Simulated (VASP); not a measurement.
These are PBE GGA with D3 dispersion (Becke-Johnson damping), VASP's PBE PAW potentials (set 64) (plane waves; VASP) values and carry that method's errors.

A VASP calculation is set up with these files.

**INCAR**
```
! general
SYSTEM  =  Al
PREC    =  Accurate
ENCUT   =  520   ! plane-wave cut-off (eV)
LREAL   =  .FALSE.   ! projection in real space or not
LASPH   =  .TRUE.   ! aspherical one-centre terms

! electronic loop
EDIFF   =  1E-7
NELM    =  100   ! most electronic steps
ALGO    =  Normal   ! blocked Davidson

! smearing
ISMEAR  =  1
SIGMA   =  0.1

! functional
GGA     =  PE   ! PBE
IVDW    =  12

! ions
ISIF    =  2   ! forces and stress, cell fixed

! output
LWAVE   =  .FALSE.
LCHARG  =  .FALSE.
```

KPOINTS:
```
Automatic mesh
0
Gamma
16 16 16
0 0 0
```

File POSCAR:
```
Al
1
    0.0000000000     2.0278969007     2.0278969007
    2.0278969007     0.0000000000     2.0278969007
    2.0278969007     2.0278969007     0.0000000000
Al
1
Direct
  0.0000000000   0.0000000000   0.0000000000
```

POTCAR, in this order: Al (PBE.64 set). Program: vasp_std.

What VASP printed:

File OUTCAR:
```
 ion  position               nearest neighbor table
   1  0.000  0.000  0.000-
  LATTYP: Found a face centered cubic cell.
 ALAT       =     4.0557938014
 Subroutine PRICEL returns:
 Original cell was already a primitive cell.
 Subroutine GETGRP returns: Found 48 space group operations
The static configuration has the point symmetry O_h .
The dynamic configuration has the point symmetry O_h .
 Subroutine INISYM returns: Found 48 space group operations
 Subroutine IBZKPT returns following result:
 Found    145 irreducible k-points:

 Following reciprocal coordinates:
            Coordinates               Weight
  0.000000  0.000000  0.000000      1.000000
  0.062500  0.000000  0.000000      8.000000
  0.125000  0.000000  0.000000      8.000000
  0.187500  0.000000  0.000000      8.000000
  0.250000  0.000000  0.000000      8.000000
  0.312500  0.000000  0.000000      8.000000
  0.375000  0.000000  0.000000      8.000000
  0.437500  0.000000  0.000000      8.000000
  0.500000  0.000000  0.000000      4.000000
  0.062500  0.062500  0.000000      6.000000
  0.125000  0.062500  0.000000     24.000000
  0.187500  0.062500  0.000000     24.000000
  0.250000  0.062500  0.000000     24.000000
  0.312500  0.062500  0.000000     24.000000
  0.375000  0.062500  0.000000     24.000000
  0.437500  0.062500  0.000000     24.000000
  0.500000  0.062500  0.000000     24.000000
 -0.437500  0.062500  0.000000     24.000000
 -0.375000  0.062500  0.000000     24.000000
 -0.312500  0.062500  0.000000     24.000000
 -0.250000  0.062500  0.000000     24.000000
 -0.187500  0.062500  0.000000     24.000000
 -0.125000  0.062500  0.000000     24.000000
 -0.062500  0.062500  0.000000     12.000000
  0.125000  0.125000  0.000000      6.000000
  0.187500  0.125000  0.000000     24.000000
  0.250000  0.125000  0.000000     24.000000
  0.312500  0.125000  0.000000     24.000000
  0.375000  0.125000  0.000000     24.000000
  0.437500  0.125000  0.000000     24.000000
  0.500000  0.125000  0.000000     24.000000
 -0.437500  0.125000  0.000000     24.000000
 -0.375000  0.125000  0.000000     24.000000
 -0.312500  0.125000  0.000000     24.000000
 -0.250000  0.125000  0.000000     24.000000
 -0.187500  0.125000  0.000000     24.000000
 -0.125000  0.125000  0.000000     12.000000
  0.187500  0.187500  0.000000      6.000000
  0.250000  0.187500  0.000000     24.000000
  0.312500  0.187500  0.000000     24.000000
   k-points           NKPTS =    145   k-points in BZ     NKDIM =    145   number of bands    NBANDS=      5
   number of dos      NEDOS =    301   number of ions     NIONS =      1
   total plane-waves  NPLWV =  13824
   dimension x,y,z NGX =    24 NGY =   24 NGZ =   24
   dimension x,y,z NGXF=    48 NGYF=   48 NGZF=   48
   ions per type =               1
   PREC   = accura    normal or accurate (medium, high low for compatibility)
   ISTART =      0    job   : 0-new  1-cont  2-samecut
   ICHARG =      2    charge: 1-file 2-atom 10-const
   ISPIN  =      1    spin polarized calculation?
   LNONCOLLINEAR =      F non collinear calculations
   LSORBIT =      F    spin-orbit coupling
   INIWAV =      1    electr: 0-lowe 1-rand  2-diag
   ENCUT  =  520.0 eV  38.22 Ry    6.18 a.u.   5.33  5.33  5.33*2*pi/ulx,y,z
   NELM   =    100;   NELMIN=  2; NELMDL= -5     # of ELM steps
   EDIFF  = 0.1E-06   stopping-criterion for ELM
   LREAL  =      F    real-space projection
   NLSPLINE    = F    spline interpolate recip. space projectors
   LMAXMIX     =    2 max onsite mixed and CHGCAR
   VOSKOWN=      0    Vosko Wilk Nusair interpolation
...
```

### OSZICAR
```
       N       E                     dE             d eps       ncg     rms          rms(c)
DAV:   1    -0.158969191476E+01   -0.15897E+01   -0.86474E+02  1515   0.328E+02
DAV:   2    -0.375162979836E+01   -0.21619E+01   -0.19895E+01  1815   0.307E+01
DAV:   3    -0.377325576510E+01   -0.21626E-01   -0.21627E-01  1860   0.355E+00
DAV:   4    -0.377335103839E+01   -0.95273E-04   -0.95274E-04  1965   0.234E-01
DAV:   5    -0.377335153941E+01   -0.50102E-06   -0.50174E-06  1935   0.134E-02    0.128E+00
DAV:   6    -0.376041095103E+01    0.12941E-01   -0.17141E-03  1710   0.315E-01    0.748E-01
DAV:   7    -0.375096234979E+01    0.94486E-02   -0.51595E-03  1695   0.510E-01    0.144E-01
DAV:   8    -0.375095813017E+01    0.42196E-05   -0.24336E-05  1855   0.527E-02    0.670E-03
DAV:   9    -0.375095671886E+01    0.14113E-05   -0.97996E-07  1825   0.678E-03    0.118E-03
DAV:  10    -0.375095630981E+01    0.40905E-06   -0.53548E-09  1490   0.796E-04    0.757E-04
DAV:  11    -0.375095623809E+01    0.71720E-07   -0.27227E-10   970   0.158E-04
   1 F= -.40835331E+01 E0= -.40836493E+01  d E =0.348706E-03
```

File OUTCAR:
```
------------------------ aborting loop because EDIFF is reached ----------------------------------------
 Edisp (eV)   -0.33258
  FORCE on cell =-STRESS in cart. coord.  units (eV):
  Direction    XX          YY          ZZ          XY          YZ          ZX
  --------------------------------------------------------------------------------------
  Total      -0.44437    -0.44437    -0.44437    -0.00000    -0.00000    -0.00000
  in kB     -42.68626   -42.68626   -42.68626    -0.00000    -0.00000    -0.00000
  external pressure =      -42.69 kB  Pullay stress =        0.00 kB
  volume of cell :       16.68
      direct lattice vectors                 reciprocal lattice vectors
     0.000000000  2.027896901  2.027896901    -0.246560858  0.246560858  0.246560858
     2.027896901  0.000000000  2.027896901     0.246560858 -0.246560858  0.246560858
     2.027896901  2.027896901  0.000000000     0.246560858  0.246560858 -0.246560858
 POSITION                                       TOTAL-FORCE (eV/Angst)
 -----------------------------------------------------------------------------------
      0.00000      0.00000      0.00000         0.000000      0.000000      0.000000
 -----------------------------------------------------------------------------------
    total drift:                                0.000000     -0.000000     -0.000000
  FREE ENERGIE OF THE ION-ELECTRON SYSTEM (eV)
  ---------------------------------------------------
  free  energy   TOTEN  =        -4.0835331047 eV

  energy  without entropy=       -4.0838818109  energy(sigma->0) =       -4.08364934
```
(Selected blocks of OUTCAR.)

OUTCAR:
```
 val. band max:        7.8953361760   @ k =  -0.2500   0.3125   0.1250

 cond. band min:       8.0023405167   @ k =   0.4375   0.4375   0.0000


 Fermi energy:         7.9342464930

 k-point     1 :       0.0000    0.0000    0.0000
  band No.  band energies     occupation
      1      -3.1722      2.00000
      2      20.4475      0.00000
      3      20.4475      0.00000
      4      20.4475      0.00000
      5      21.8580      0.00000

 k-point     2 :       0.0625    0.0000    0.0000
  band No.  band energies     occupation
      1      -3.0667      2.00000
      2      18.6549      0.00000
      3      20.0608      0.00000
      4      20.0608      0.00000
      5      22.4076      0.00000

 k-point     3 :       0.1250    0.0000    0.0000
  band No.  band energies     occupation
      1      -2.7509      2.00000
      2      16.1518      0.00000
      3      19.4855      0.00000
      4      19.4855      0.00000
      5      22.4942      0.00000

 k-point     4 :       0.1875    0.0000    0.0000
  band No.  band energies     occupation
      1      -2.2260      2.00000
      2      13.6717      0.00000
      3      19.0219      0.00000
      4      19.0219      0.00000
      5      22.3014      0.00000

 k-point     5 :       0.2500    0.0000    0.0000
  band No.  band energies     occupation
      1      -1.4945      2.00000
      2      11.3053      0.00000
      3      18.7174      0.00000
      4      18.7174      0.00000
      5      22.1418      0.00000

 k-point     6 :       0.3125    0.0000    0.0000
  band No.  band energies     occupation
      1      -0.5592      2.00000
      2       9.0847     -0.00000
      3      18.5837      0.00000
      4      18.5837      0.00000
      5      21.4816      0.00000

 k-point     7 :       0.3750    0.0000    0.0000
  band No.  band energies     occupation
      1       0.5758      2.00000
      2       7.0261      2.00000
      3      18.6247      0.00000
...
```

The crystal is Al in the fcc structure, a metal: the band maximum and minimum printed above are only the levels next to the Fermi energy on this k-mesh, and the space between them is no real gap. This cell is one point of a volume scan, at 1.06 of the reference volume.
